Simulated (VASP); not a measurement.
# WSeS in VASP: single point with PBEsol

Aim: the single point of WSeS with PBEsol.

Everything below comes from runs of VASP 6.6.1. Logs are shortened: lines on timing, memory, paths and dates and some standing lists are left out, and cuts for length are marked.

## (1) The cell of the first run

The cell holds a sheet with vacuum, 3 atoms: a = 3.207 Å, b = 3.207 Å, c = 30.200 Å, α = 90.00°, β = 90.00°, γ = 120.00°.

## (2) Single point, PBEsol

INCAR

```
PREC = Accurate ; ENCUT = 400
EDIFF = 1E-6 ; ISMEAR = 0
SIGMA = 0.03 ; LREAL = False
LASPH = True ; NELM = 120
ALGO = Normal ; ISIF = 2
LWAVE = False ; LCHARG = False
LDIPOL = True ; IDIPOL = 3
DIPOL = 0.5 0.5 0.284 ; GGA = PS
NBANDS = 20 ; GGA_COMPAT = False
NELMDL = -8
```

KPOINTS

```
Automatic mesh
0
Gamma
  12 12 1
```

POSCAR

```
WSeS
1.0
    3.2070585525      0.0000000000      0.0000000000
   -1.6035292763      2.7773941779      0.0000000000
    0.0000000000      0.0000000000     30.1999999990
S W Se
1 1 1
Direct
    0.6666666667      0.3333333333      0.2313144764
    0.3333333333      0.6666666667      0.2820881773
    0.6666666667      0.3333333333      0.3385841013
```

Potentials or basis: VASP PAW PBE potentials, release 64 (S, W_sv, Se).

The run is started by

```
> cat potpaw_PBE.64/S/POTCAR potpaw_PBE.64/W_sv/POTCAR potpaw_PBE.64/Se/POTCAR > POTCAR
> mpirun -np 1 vasp_std > vasp.out
```

OUTCAR:

```text
PREC = Accurate
   ENCUT = 400
   EDIFF = 1E-6
   ISMEAR = 0
   LREAL = False
   LASPH = True
   NELM = 120
   ISIF = 2
   GGA = PS
   NELMDL = -8

 ion  position               nearest neighbor table
   1  0.667  0.333  0.231-   2 2.40   2 2.40   2 2.40
   2  0.333  0.667  0.282-   1 2.40   1 2.40   1 2.40   3 2.52   3 2.52   3 2.52
   3  0.667  0.333  0.339-   2 2.52   2 2.52   2 2.52

  LATTYP: Found a hexagonal cell.
 ALAT       =     3.2070585525
 C/A-ratio  =     9.4167286018

  Lattice vectors:

 A1 = (   3.2070585525,   0.0000000000,   0.0000000000)
 A2 = (  -1.6035292763,   2.7773941779,   0.0000000000)
 A3 = (   0.0000000000,   0.0000000000,  30.1999999990)

Analysis of symmetry for initial positions (statically):
=====================================================================
 Subroutine PRICEL returns:
 Original cell was already a primitive cell.

 Routine SETGRP: Setting up the symmetry group for a
 hexagonal supercell.

 Subroutine GETGRP returns: Found  6 space group operations
 (whereof  6 operations were pure point group operations)
 out of a pool of 24 trial point group operations.

The static configuration has the point symmetry C_3v.

Analysis of symmetry for dynamics (positions and initial velocities):
=====================================================================
 Subroutine PRICEL returns:
 Original cell was already a primitive cell.

 Routine SETGRP: Setting up the symmetry group for a
 hexagonal supercell.

 Subroutine GETGRP returns: Found  6 space group operations
 (whereof  6 operations were pure point group operations)
 out of a pool of 24 trial point group operations.

The dynamic configuration has the point symmetry C_3v.

 Subroutine INISYM returns: Found  6 space group operations
 (whereof  6 operations are pure point group operations),
 and found     1 'primitive' translations

----------------------------------------------------------------------------------------

                                     Primitive cell

  volume of cell :     268.9994

  direct lattice vectors                    reciprocal lattice vectors
     3.207058552  0.000000000  0.000000000     0.311812205  0.180024861  0.000000000
    -1.603529276  2.777394178  0.000000000     0.000000000  0.360049721  0.000000000
     0.000000000  0.000000000 30.199999999     0.000000000  0.000000000  0.033112583

  length of vectors
     3.207058552  3.207058553 30.199999999     0.360049721  0.360049721  0.033112583

  position of ions in fractional coordinates (direct lattice)
     0.666666667  0.333333333  0.231314476
     0.333333333  0.666666667  0.282088177
     0.666666667  0.333333333  0.338584101

  ion indices of the primitive-cell ions
   primitive index   ion index
                 1           1
                 2           2
                 3           3

----------------------------------------------------------------------------------------

 KPOINTS: Automatic mesh

Automatic generation of k-mesh.
 Grid dimensions read from file:
 generate k-points for:   12   12    1

 Generating k-lattice:

  Cartesian coordinates                     Fractional coordinates (reciprocal lattice)
     0.025984350  0.015002072  0.000000000     0.083333333  0.000000000  0.000000000
     0.000000000  0.030004143  0.000000000     0.000000000  0.083333333  0.000000000
     0.000000000  0.000000000  0.033112583     0.000000000  0.000000000  1.000000000

  Length of vectors
     0.030004143  0.030004143  0.033112583

  Shift w.r.t. Gamma in fractional coordinates (k-lattice)
     0.000000000  0.000000000  0.000000000

 Subroutine IBZKPT returns following result:
 ===========================================

 Found     19 irreducible k-points:

 Following reciprocal coordinates:
            Coordinates               Weight
  0.000000  0.000000  0.000000      1.000000
  0.083333 -0.000000  0.000000      6.000000
  0.166667  0.000000  0.000000      6.000000
  0.250000 -0.000000  0.000000      6.000000
  0.333333 -0.000000  0.000000      6.000000
  0.416667 -0.000000  0.000000      6.000000
[... 11 lines left out ...]
  0.333333  0.250000  0.000000     12.000000
  0.333333  0.333333  0.000000      2.000000
   k-points           NKPTS =     19   k-points in BZ     NKDIM =     19   number of bands    NBANDS=     20
   number of dos      NEDOS =    301   number of ions     NIONS =      3
   total plane-waves  NPLWV = 115200
   dimension x,y,z NGX =    24 NGY =   24 NGZ =  200
   dimension x,y,z NGXF=    48 NGYF=   48 NGZF=  400
   ions per type =               1   1   1
   NGX,Y,Z   is equivalent  to a cutoff of  12.44, 12.44, 11.01 a.u.
   NGXF,Y,Z  is equivalent  to a cutoff of  24.88, 24.88, 22.02 a.u.
 SYSTEM =  unknown system
   PREC   = accura    normal or accurate (medium, high low for compatibility)
   ISTART =      0    job   : 0-new  1-cont  2-samecut
   ICHARG =      2    charge: 1-file 2-atom 10-const
   ISPIN  =      1    spin polarized calculation?
   LNONCOLLINEAR =      F non collinear calculations
   LSORBIT =      F    spin-orbit coupling
   LASPH  =      T    aspherical Exc in radial PAW
   ENCUT  =  400.0 eV  29.40 Ry    5.42 a.u.   5.23  5.23 49.25*2*pi/ulx,y,z
   NELM   =    120;   NELMIN=  2; NELMDL= -8     # of ELM steps
   EDIFF  = 0.1E-05   stopping-criterion for ELM
   LREAL  =      F    real-space projection
   EDIFFG = 0.1E-04   stopping-criterion for IOM
   NSW    =      0    number of steps for IOM
   IBRION =     -1    ionic relax: 0-MD 1-quasi-New 2-CG
   NFREE  =      0    steps in history (QN), initial steepest desc. (CG)
   ISIF   =      2    stress and relaxation
   ISYM   =      2    0-nonsym 1-usesym 2-fastsym
   POTIM  = 0.5000    time-step for ionic-motion
   TEBEG  =    0.0;   TEEND  =   0.0 temperature during run
   PSTRESS=    0.0 pullay stress
   NELECT =      26.0000    total number of electrons
   NUPDOWN=      -1.0000    fix difference up-down
   EMIN   =  10.00;   EMAX   =-10.00  energy-range for DOS
   EFERMI =   0.00;   METHOD = LEGACY
   ISMEAR =     0;   SIGMA  =   0.03  broadening in eV -4-tet -1-fermi 0-gaus
   EFERMI_NEDOS =   21; number of points for ismear=-14 and -15
   IALGO  =     38    algorithm
   IMIX   =      4    mixing-type and parameters
     AMIX     =   0.40;   BMIX     =  1.00
     AMIX_MAG =   1.60;   BMIX_MAG =  1.00
  volume/ion in A,a.u.               =      89.67       605.10
  Fermi-wavevector in a.u.,A,eV,Ry     =   0.751304  1.419758  7.679906  0.564457
  Thomas-Fermi vector in A             =   1.848254
   LORBIT       =      0    0 simple, 1 ext, 2 COOP (PROOUT), +10 PAW based schemes
   GGA     = PS    functional components
   LHFCALC =     F    Hartree Fock is set to
   AEXX    =    0.0000 exact exchange contribution
   IVDW    =     0    specifies the selected vdW correction
   LEPSILON=     F    determine dielectric tensor
   LRPA    =     F    only Hartree local field effects (RPA)
 non-spin polarized calculation
 Gauss-broadening in eV      SIGMA  =   0.03
  energy-cutoff  :      400.00
  volume of cell :      269.00
 maximum number of plane-waves:      4928
 NGX is ok and might be reduce to    24
   NGX = 11   NGY = 11   NGZ = 99

 number of electron      26.0000001 magnetization

 dipolmoment           0.000000      0.000000     -0.033393 electrons x Angstroem

 Free energy of the ion-electron system (eV)
  ---------------------------------------------------
  ext. energy  EPLUGINS =         0.00000000
  ---------------------------------------------------
  free energy    TOTEN  =       -24.21273238 eV

  energy without entropy =      -24.21273238  energy(sigma->0) =      -24.21273238

 E-fermi :  -2.6729     XC(G=0):  -2.6561

 val. band max:       -2.9756629976   @ k =   0.3333   0.3333   0.0000
 cond. band min:      -1.1490219472   @ k =   0.1667   0.1667   0.0000
 fundamental gap:      1.8266410504
 Fermi energy:        -2.6728506167

 k-point     1 :       0.0000    0.0000    0.0000
  band No.  band energies     occupation
      1     -76.8696      2.00000
      2     -41.1432      2.00000
      3     -40.9683      2.00000
      4     -40.9683      2.00000
      5     -17.8982      2.00000
      6     -16.3251      2.00000
[... 12 lines left out ...]
     19       2.2326      0.00000
     20       2.4154      0.00000

 k-point     2 :       0.0833   -0.0000    0.0000
  band No.  band energies     occupation
      1     -76.8686      2.00000
      2     -41.1393      2.00000
      3     -40.9895      2.00000
      4     -40.9732      2.00000
      5     -17.7839      2.00000
      6     -16.2737      2.00000
[... 12 lines left out ...]
     19       2.4512      0.00000
     20       2.5871      0.00000

 k-point     3 :       0.1667    0.0000    0.0000
  band No.  band energies     occupation
      1     -76.8658      2.00000
      2     -41.1285      2.00000
      3     -41.0470      2.00000
      4     -40.9867      2.00000
      5     -17.4566      2.00000
      6     -16.1276      2.00000
[... 12 lines left out ...]
     19       2.8834      0.00000
     20       3.0108      0.00000

 k-point     4 :       0.2500   -0.0000    0.0000
  band No.  band energies     occupation
      1     -76.8620      2.00000
      2     -41.1247      2.00000
      3     -41.1138      2.00000
      4     -41.0050      2.00000
      5     -16.9643      2.00000
      6     -15.9119      2.00000
[... 314 lines left out ...]
 k-point    18 :       0.3333    0.2500    0.0000
  band No.  band energies     occupation
      1     -76.8531      2.00000
      2     -41.2238      2.00000
      3     -41.1309      2.00000
      4     -41.0790      2.00000
      5     -15.4806      2.00000
      6     -15.2574      2.00000
[... 12 lines left out ...]
     19       4.5561      0.00000
     20       5.9015      0.00000

 k-point    19 :       0.3333    0.3333    0.0000
  band No.  band energies     occupation
      1     -76.8526      2.00000
      2     -41.1995      2.00000
      3     -41.1682      2.00000
      4     -41.0770      2.00000
      5     -15.3854      2.00000
      6     -15.2047      2.00000
[... 12 lines left out ...]
     19       3.9215      0.00000
     20       6.1942      0.00000

------------------------ aborting loop because EDIFF is reached ----------------------------------------

 vacuum level on the upper side and lower side of the slab       (xc-potential included)        -0.339         0.326

  FORCE on cell =-STRESS in cart. coord.  units (eV):
  Direction    XX          YY          ZZ          XY          YZ          ZX
  --------------------------------------------------------------------------------------
  -------------------------------------------------------------------------------------
  Total        0.0818760      0.0818760      0.1178205     -0.0000000      0.0000000      0.0000000
  in kB        0.4876587      0.4876587      0.7017465     -0.0000000      0.0000000      0.0000000
  external PRESSURE =       0.5590213 kB  Pullay stress =       0.0000000 kB

 VOLUME and BASIS-vectors are now :
 -----------------------------------------------------------------------------
  energy-cutoff  :      400.00
  volume of cell :      269.00
      direct lattice vectors                 reciprocal lattice vectors
     3.207058552  0.000000000  0.000000000     0.311812205  0.180024861  0.000000000
    -1.603529276  2.777394178  0.000000000     0.000000000  0.360049721  0.000000000
     0.000000000  0.000000000 30.199999999     0.000000000  0.000000000  0.033112583

 POSITION                                       TOTAL-FORCE (eV/Angst)
 -----------------------------------------------------------------------------------
      1.60353      0.92580      6.98570        -0.000000      0.000000     -0.023600
     -0.00000      1.85160      8.51906         0.000000     -0.000000     -0.039536
      1.60353      0.92580     10.22524        -0.000000      0.000000      0.063136
 -----------------------------------------------------------------------------------
    total drift:                                0.000000     -0.000000     -0.000527

  FREE ENERGIE OF THE ION-ELECTRON SYSTEM (eV)
  ---------------------------------------------------
  free  energy   TOTEN  =       -24.2127323754 eV

  energy  without entropy=      -24.2127323754  energy(sigma->0) =      -24.21273238

 vacuum level on the upper side and lower side of the slab         2.125         2.803
```

It took 4.3 min on 1 thread of Intel Xeon 8481C, shared host; peak memory 0.36 GiB.

Results:

| Item | Value |
| --- | --- |
| Free energy | -24.2127 eV |
| Largest force | 0.063 eV/Å |
| Band gap on the k mesh | 1.83 eV |

Forces on the atoms (eV/Å):
```
S    0.000  0.000 -0.024
W    0.000  0.000 -0.040
Se   0.000  0.000  0.063
```

Caveat: the PAW data sets were made with another functional, which shifts forces and pressure a little; spin-orbit coupling is left out, which moves the levels of the heavy elements.
